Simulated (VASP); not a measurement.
# ErTlS2 (P1) in VASP: single point with PBE

Aim: the single point of ErTlS2 with PBE.

All numbers are computed with VASP 6.6.1; they aren't measurements. Logs are shortened: lines on timing, memory, paths and dates and some standing lists are left out, and cuts for length are marked.

## Step 1: The cell of the first run

The typed cell holds 4 atoms: a = 4.068 Å, b = 4.014 Å, c = 8.283 Å, α = 105.31°, β = 106.78°, γ = 59.54°.

## Step 2: Single point, PBE

POSCAR

```
ErTlS2
1.0
    2.0328120000      3.5222270000     -0.0934660000
   -1.9802040000      3.4918540000     -0.0415090000
   -0.1156520000     -2.4851870000      7.9002000000
Er S Tl
1 2 1
Direct
    0.0485490000      0.0161970000      0.0184080000
    0.3137330000      0.3047910000      0.8131650000
    0.7401130000      0.8185590000      0.1985220000
    0.4054340000      0.5051470000      0.4765420000
```

INCAR.step1

```
SYSTEM = ErTlS2
PREC = Accurate
ENCUT = 520
EDIFF = 1E-6
ISMEAR = 1
SIGMA = 0.0676
LREAL = .False.
LASPH = .True.
NELM = 100
ALGO = Normal
ISIF = 2
LWAVE = .False.
LCHARG = .True.
LMAXMIX = 6
GGA = PE
NBANDS = 32
```

KPOINTS.step1

```
Automatic mesh
0
Gamma
  5 5 3
  0 0 0.5
```

INCAR.step2

```
SYSTEM = ErTlS2
PREC = Accurate
ENCUT = 520
EDIFF = 1E-6
ISMEAR = -5
SIGMA = 0.0676
LREAL = .False.
LASPH = .True.
NELM = 100
ALGO = Normal
ISIF = 2
LWAVE = .False.
LCHARG = .False.
LMAXMIX = 6
GGA = PE
LORBIT = 11
NBANDS = 32
NEDOS = 2001
ICHARG = 11
```

KPOINTS.step2

```
regular mesh
0
Gamma
  8 8 5
  0 0 0
```

Potentials or basis: VASP PAW PBE potentials, release 64 (Er, S, Tl_d).

The run is started by

```bash
$ cat potpaw_PBE.64/Er/POTCAR potpaw_PBE.64/S/POTCAR potpaw_PBE.64/Tl_d/POTCAR > POTCAR
$ cp INCAR.step1 INCAR
$ cp KPOINTS.step1 KPOINTS
$ mpirun -np 1 vasp_std > vasp.out
$ cp INCAR.step2 INCAR
$ cp KPOINTS.step2 KPOINTS
$ mpirun -np 1 vasp_std > vasp.out
```

OUTCAR:

```text
SYSTEM = ErTlS2
   PREC = Accurate
   ENCUT = 520
   EDIFF = 1E-6
   ISMEAR = -5
   LREAL = .False.
   LASPH = .True.
   NELM = 100
   ISIF = 2
   GGA = PE
   LORBIT = 11
   ICHARG = 11

 ion  position               nearest neighbor table
   1  0.049  0.016  0.018-   3 2.59   3 2.67   2 2.75   2 2.79   3 2.94   2 2.96
   2  0.314  0.305  0.813-   1 2.75   1 2.79   1 2.96   4 3.26
   3  0.740  0.819  0.199-   1 2.59   1 2.67   1 2.94   4 2.95   4 3.07
   4  0.405  0.505  0.477-   3 2.95   3 3.07   2 3.26

  LATTYP: Found a triclinic cell.
 ALAT       =     4.0134672623
 B/A-ratio  =     1.0002500250
 C/A-ratio  =     2.0195281209
 COS(alpha) =     0.0153425909
 COS(beta)  =     0.2250042458
 COS(gamma) =     0.4864946269

  Lattice vectors:

 A1 = (  -4.0130160000,  -0.0303730000,   0.0519570000)
 A2 = (  -1.9802040000,   3.4918540000,  -0.0415090000)
 A3 = (  -1.9171600000,  -1.0370400000,  -7.8067340000)

Analysis of symmetry for initial positions (statically):
=====================================================================
 Subroutine PRICEL returns:
 Original cell was already a primitive cell.

 Routine SETGRP: Setting up the symmetry group for a
 triclinic supercell.

 Subroutine GETGRP returns: Found  1 space group operations
 (whereof  1 operations were pure point group operations)
 out of a pool of  2 trial point group operations.

The static configuration has the point symmetry C_1 .

Analysis of symmetry for dynamics (positions and initial velocities):
=====================================================================
 Subroutine PRICEL returns:
 Original cell was already a primitive cell.

 Routine SETGRP: Setting up the symmetry group for a
 triclinic supercell.

 Subroutine GETGRP returns: Found  1 space group operations
 (whereof  1 operations were pure point group operations)
 out of a pool of  2 trial point group operations.

The dynamic configuration has the point symmetry C_1 .

 Subroutine INISYM returns: Found  1 space group operations
 (whereof  1 operations are pure point group operations),
 and found     1 'primitive' translations

----------------------------------------------------------------------------------------

                                     Primitive cell

  volume of cell :     110.4891

  direct lattice vectors                    reciprocal lattice vectors
[... 93 lines left out ...]
   EDIFF  = 0.1E-05   stopping-criterion for ELM
   LREAL  =      F    real-space projection
[... 7 lines left out ...]
   TEBEG  =    0.0;   TEEND  =   0.0 temperature during run
   PSTRESS=    0.0 pullay stress
   NELECT =      47.0000    total number of electrons
   NUPDOWN=      -1.0000    fix difference up-down
   EMIN   =  10.00;   EMAX   =-10.00  energy-range for DOS
   EFERMI =   0.00;   METHOD = LEGACY
   ISMEAR =    -5;   SIGMA  =   0.07  broadening in eV -4-tet -1-fermi 0-gaus
   EFERMI_NEDOS =   21; number of points for ismear=-14 and -15
   IALGO  =     38    algorithm
   IMIX   =      4    mixing-type and parameters
     AMIX     =   0.40;   BMIX     =  1.00
     AMIX_MAG =   1.60;   BMIX_MAG =  1.00
  volume/ion in A,a.u.               =      27.62       186.40
  Fermi-wavevector in a.u.,A,eV,Ry     =   1.231216  2.326661 20.624979  1.515893
  Thomas-Fermi vector in A             =   2.366034
   LORBIT       =     11    0 simple, 1 ext, 2 COOP (PROOUT), +10 PAW based schemes
   GGA     = PE    functional components
   LHFCALC =     F    Hartree Fock is set to
   AEXX    =    0.0000 exact exchange contribution
   IVDW    =     0    specifies the selected vdW correction
   LEPSILON=     F    determine dielectric tensor
   LRPA    =     F    only Hartree local field effects (RPA)
 non-spin polarized calculation
 Fermi weights with tetrahedron method with Bloechl corrections
  energy-cutoff  :      520.00
  volume of cell :      110.49
 maximum number of plane-waves:      2999

 number of electron      46.9999996 magnetization

 Free energy of the ion-electron system (eV)
  ---------------------------------------------------
  ext. energy  EPLUGINS =         0.00000000
  ---------------------------------------------------
  free energy    TOTEN  =       -19.04993644 eV

  energy without entropy =      -19.04993644  energy(sigma->0) =      -19.04993644

 E-fermi :   2.8347     XC(G=0):  -9.2542

 val. band max:        2.8402897497   @ k =  -0.2500  -0.1250   0.2000
 cond. band min:       2.8241622143   @ k =   0.1250   0.5000   0.2000
 fundamental gap:     -0.0161275354
 Fermi energy:         2.8346753496

 k-point     1 :       0.0000    0.0000    0.0000
  band No.  band energies     occupation
      1     -44.8050      2.00000
      2     -19.1186      2.00000
      3     -19.0081      2.00000
      4     -18.9739      2.00000
      5      -9.4562      2.00000
      6      -8.3186      2.00000
[... 829 lines left out ...]
     31       8.9253      0.00000
     32       9.5129      0.00000

 [... further k-points ...]

------------------------ aborting loop because EDIFF is reached ----------------------------------------

  FORCE on cell =-STRESS in cart. coord.  units (eV):
  Direction    XX          YY          ZZ          XY          YZ          ZX
  --------------------------------------------------------------------------------------
  -------------------------------------------------------------------------------------
  Total       -1.2967555     -1.3847836     -2.6145401     -0.0768932      0.5462294      0.1870921
  in kB      -18.8039567    -20.0804319    -37.9128525     -1.1150114      7.9207483      2.7129806
  external PRESSURE =     -25.5990804 kB  Pullay stress =       0.0000000 kB

 VOLUME and BASIS-vectors are now :
 -----------------------------------------------------------------------------
  energy-cutoff  :      520.00
  volume of cell :      110.49
      direct lattice vectors                 reciprocal lattice vectors
     2.032812000  3.522227000 -0.093466000     0.248741164  0.141632145  0.048194954
    -1.980204000  3.491854000 -0.041509000    -0.249744249  0.145252444  0.042036412
    -0.115652000 -2.485187000  7.900200000     0.001630618  0.002438808  0.127370127

 POSITION                                       TOTAL-FORCE (eV/Angst)
 -----------------------------------------------------------------------------------
      0.06449      0.18181      0.14022        -0.728893      0.216525     -1.398813
     -0.05983      0.14846      6.38219        -0.037662     -0.246101      0.557436
     -0.13936      4.97177      1.46521         0.666151     -0.185423      0.276510
     -0.23124      2.00763      3.70591         0.100404      0.214999      0.564867
 -----------------------------------------------------------------------------------
    total drift:                               -0.003930      0.001344     -0.000112

  FREE ENERGIE OF THE ION-ELECTRON SYSTEM (eV)
  ---------------------------------------------------
  free  energy   TOTEN  =       -19.0499364398 eV

  energy  without entropy=      -19.0499364398  energy(sigma->0) =      -19.04993644

 total charge

# of ion       s       p       d       f       tot
--------------------------------------------------
    1        2.065   5.797   0.380  11.393  19.636
    2        1.340   2.347   0.000   0.000   3.687
    3        1.338   2.411   0.000   0.000   3.749
    4        1.281   0.177   9.666   0.000  11.123
--------------------------------------------------
tot          6.024  10.732  10.046  11.393  38.194
```

OUTCAR.step1:

```text
SYSTEM = ErTlS2
   PREC = Accurate
   ENCUT = 520
   EDIFF = 1E-6
   ISMEAR = 1
   LREAL = .False.
[... 1075 lines left out ...]
     -0.05983      0.14846      6.38219        -0.035050     -0.257040      0.526676
     -0.13936      4.97177      1.46521         0.673039     -0.188372      0.296555
     -0.23124      2.00763      3.70591         0.098601      0.215207      0.568620
 -----------------------------------------------------------------------------------
    total drift:                                0.000025     -0.000048     -0.001620

  FREE ENERGIE OF THE ION-ELECTRON SYSTEM (eV)
  ---------------------------------------------------
  free  energy   TOTEN  =       -19.0534741061 eV

  energy  without entropy=      -19.0481852289  energy(sigma->0) =      -19.05171115
```

It took 12 min on 1 thread of Intel Xeon 6975P-C (Granite Rapids), shared host; peak memory 0.7 GiB.

Results:

```
Valence electrons inside the program's atomic spheres : Er 19.64; S 3.69, 3.75; Tl 11.12
```

Levels at points of the mesh, in eV from the Fermi level:
| k point | band 20 | band 21 | band 22 | band 23 | band 24 | band 25 | band 26 | band 27 | band 28 | band 29 |
| --- | --- | --- | --- | --- | --- | --- | --- | --- | --- | --- |
| (0.00, 0.00, 0.00) | -0.12 | -0.11 | -0.06 | 0.08 | 0.29 | 0.33 | 3.60 | 4.04 | 4.19 | 4.51 |
| (0.50, 0.00, 0.00) | -0.19 | -0.17 | -0.12 | -0.02 | 0.07 | 0.09 | 2.07 | 2.71 | 3.96 | 4.78 |
| (0.00, 0.50, 0.00) | -0.15 | -0.15 | -0.11 | -0.02 | 0.04 | 0.14 | 1.99 | 2.94 | 3.97 | 4.51 |
| (0.50, 0.50, 0.00) | -0.17 | -0.15 | -0.11 | -0.02 | 0.00 | 0.04 | 1.18 | 2.88 | 4.67 | 4.88 |

Caveat: the k points lie up to 0.37 Å⁻¹ apart; spin-orbit coupling is left out, which moves the levels of the heavy elements; an odd number of electrons without spin polarisation forces a metal; a magnetic or distorted state may lie lower; the run has no spin polarisation; semilocal functionals describe open f shells poorly, which spoils levels, moments and volumes. Spin polarisation is off, so any magnetic state and its effect on volume and gap are missing.
